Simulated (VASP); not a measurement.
All values below come from PBEsol GGA, VASP's PBE PAW potentials (set 64) (plane waves; VASP).

VASP ran on this input.

### INCAR
```
# general
SYSTEM  = FeNi3
PREC    = Accurate
ENCUT   = 300
LREAL   = .FALSE.
LASPH   = .TRUE.

# electronic loop
EDIFF   = 1E-6
NELM    = 100
ALGO    = Normal
LMAXMIX = 4

# smearing
ISMEAR  = -1
SIGMA   = 0.1

# functional
GGA     = PS

# spin
ISPIN   = 2

# ions
ISIF    = 2

# output
LWAVE   = .FALSE.
LCHARG  = .FALSE.
LORBIT  = 11
```

**KPOINTS**
```
Automatic mesh
0
Gamma
15 15 15
0 0 0
```

### POSCAR
```
FeNi3
3.4640820
  1.0000000000   0.0000000000   0.0000000000
  0.0000000000   1.0000000000   0.0000000000
  0.0000000000   0.0000000000   1.0000000000
Fe Ni
1 3
Direct
  0.0000000000   0.0000000000   0.0000000000
  0.0000000000   0.5000000000   0.5000000000
  0.5000000000   0.0000000000   0.5000000000
  0.5000000000   0.5000000000   0.0000000000
```

POTCAR, in this order: Fe Ni (PBE.64 set). Program: vasp_std. The INCAR's line for the spin-polarised start is left out here.

What VASP printed:

OSZICAR:
```
       N       E                     dE             d eps       ncg     rms          rms(c)
DAV:   1     0.181662100140E+03    0.18166E+03   -0.12215E+04 14392   0.129E+03
DAV:   2    -0.224724443511E+02   -0.20413E+03   -0.19247E+03 13460   0.280E+02
DAV:   3    -0.315189150096E+02   -0.90465E+01   -0.87526E+01 14272   0.811E+01
DAV:   4    -0.316147454654E+02   -0.95830E-01   -0.95787E-01 15232   0.852E+00
DAV:   5    -0.316174766293E+02   -0.27312E-02   -0.27310E-02 15952   0.123E+00    0.251E+01
DAV:   6    -0.286046127370E+02    0.30129E+01   -0.30717E+01 14468   0.815E+01    0.131E+01
DAV:   7    -0.297927990369E+02   -0.11882E+01   -0.12841E+01 16156   0.654E+01    0.248E+01
DAV:   8    -0.277717853272E+02    0.20210E+01   -0.38723E+00 15892   0.514E+01    0.549E+00
DAV:   9    -0.277501796832E+02    0.21606E-01   -0.27682E-01 16452   0.654E+00    0.250E+00
DAV:  10    -0.277261533839E+02    0.24026E-01   -0.29801E-02 21084   0.257E+00    0.835E-01
DAV:  11    -0.277234565552E+02    0.26968E-02   -0.78513E-03 18076   0.103E+00    0.452E-01
DAV:  12    -0.277227348588E+02    0.72170E-03   -0.19302E-03 15828   0.102E+00    0.943E-02
DAV:  13    -0.277227809171E+02   -0.46058E-04   -0.37692E-04 18776   0.202E-01    0.523E-02
DAV:  14    -0.277227736584E+02    0.72587E-05   -0.33449E-05 15192   0.103E-01    0.223E-02
DAV:  15    -0.277227751148E+02   -0.14564E-05   -0.44384E-06 13080   0.265E-02    0.929E-03
DAV:  16    -0.277227753677E+02   -0.25287E-06   -0.63983E-07  7316   0.931E-03
   1 F= -.27722775E+02 E0= -.27670500E+02  d E =-.104550E+00  mag=     4.6532
```

**OUTCAR**
```
------------------------ aborting loop because EDIFF is reached ----------------------------------------
  FORCE on cell =-STRESS in cart. coord.  units (eV):
  Direction    XX          YY          ZZ          XY          YZ          ZX
  --------------------------------------------------------------------------------------
  Total        1.2016771      1.2016771      1.2016771      0.0000000      0.0000000     -0.0000000
  in kB       46.3163009     46.3163009     46.3163009      0.0000000      0.0000000     -0.0000000
  external PRESSURE =      46.3163009 kB  Pullay stress =       0.0000000 kB
  volume of cell :       41.57
      direct lattice vectors                 reciprocal lattice vectors
     3.464082000  0.000000000  0.000000000     0.288676769  0.000000000  0.000000000
     0.000000000  3.464082000  0.000000000     0.000000000  0.288676769  0.000000000
     0.000000000  0.000000000  3.464082000     0.000000000  0.000000000  0.288676769
 POSITION                                       TOTAL-FORCE (eV/Angst)
 -----------------------------------------------------------------------------------
      0.00000      0.00000      0.00000         0.000000      0.000000      0.000000
      0.00000      1.73204      1.73204         0.000000      0.000000      0.000000
      1.73204      0.00000      1.73204         0.000000      0.000000      0.000000
      1.73204      1.73204      0.00000         0.000000      0.000000      0.000000
 -----------------------------------------------------------------------------------
    total drift:                               -0.000000      0.000000     -0.000000
  FREE ENERGIE OF THE ION-ELECTRON SYSTEM (eV)
  ---------------------------------------------------
  free  energy   TOTEN  =       -27.7227753677 eV

  energy  without entropy=      -27.6182254028  energy(sigma->0) =      -27.67050039

 total charge

# of ion       s       p       d       tot
------------------------------------------
    1        0.505   0.565   6.168   7.237
    2        0.538   0.580   8.341   9.459
    3        0.538   0.580   8.341   9.459
    4        0.538   0.580   8.341   9.459
--------------------------------------------------
tot          2.118   2.304  31.192  35.615

 magnetization (x)

# of ion       s       p       d       tot
------------------------------------------
    1        0.009   0.003   2.780   2.792
    2       -0.015  -0.041   0.671   0.615
    3       -0.015  -0.041   0.671   0.615
    4       -0.015  -0.041   0.671   0.615
--------------------------------------------------
tot         -0.035  -0.120   4.794   4.638
```
(Selected blocks of OUTCAR.)

### OUTCAR
```
 val. band max:        9.3089217903   @ k =   0.4000   0.0667   0.0667

 cond. band min:       9.3104795854   @ k =   0.3333   0.1333   0.0000


 Fermi energy:         9.3103308471

 spin component 1

 k-point     1 :       0.0000    0.0000    0.0000
  band No.  band energies     occupation
      1      -0.2790      1.00000
      2       3.6487      1.00000
      3       3.6487      1.00000
      4       4.2574      1.00000
      5       4.4350      1.00000
      6       4.4350      1.00000
      7       4.4350      1.00000
      8       6.4889      1.00000
      9       6.4889      1.00000
     10       6.4889      1.00000
     11       7.6694      1.00000
     12       7.6694      1.00000
     13       8.5234      0.99962
     14       8.5387      0.99955
     15       8.5387      0.99955
     16       8.7400      0.99668
     17       8.7400      0.99668
     18       8.7400      0.99668
     19       8.7401      0.99667
     20       8.7401      0.99667
     21       8.7401      0.99667
     22      11.5670      0.00000
     23      11.5670      0.00000
     24      11.5670      0.00000
     25      18.7950      0.00000
     26      18.7950      0.00000
     27      19.2140      0.00000
     28      24.0514      0.00000

 k-point     2 :       0.0667    0.0000    0.0000
  band No.  band energies     occupation
      1      -0.2182      1.00000
      2       3.6698      1.00000
      3       3.6795      1.00000
      4       4.2809      1.00000
      5       4.4546      1.00000
      6       4.4574      1.00000
      7       4.4574      1.00000
      8       6.4646      1.00000
      9       6.5063      1.00000
     10       6.5063      1.00000
     11       7.6456      1.00000
     12       7.6769      1.00000
     13       8.4992      0.99970
     14       8.5096      0.99967
     15       8.5272      0.99960
     16       8.5774      0.99934
     17       8.5774      0.99934
     18       8.7065      0.99762
...
```

At this cut-off the stress carries a Pulay error, which pulls relaxed volumes low.  The run has a spin-polarised start.

The structure comes from a computed database's FeNi3 entry; how it stands against other phases isn't given here. The cell was scaled from that entry's and not relaxed at this level, so the pressure isn't that of an equilibrium cell. FeNi3 is a metal here: the printed band max and min are just the mesh's levels next to the Fermi energy, not the edges of a gap. The run is one of a series of settings (KPOINTS 15×15×15 Γ-centred mesh against the base run), some of them coarse on purpose.
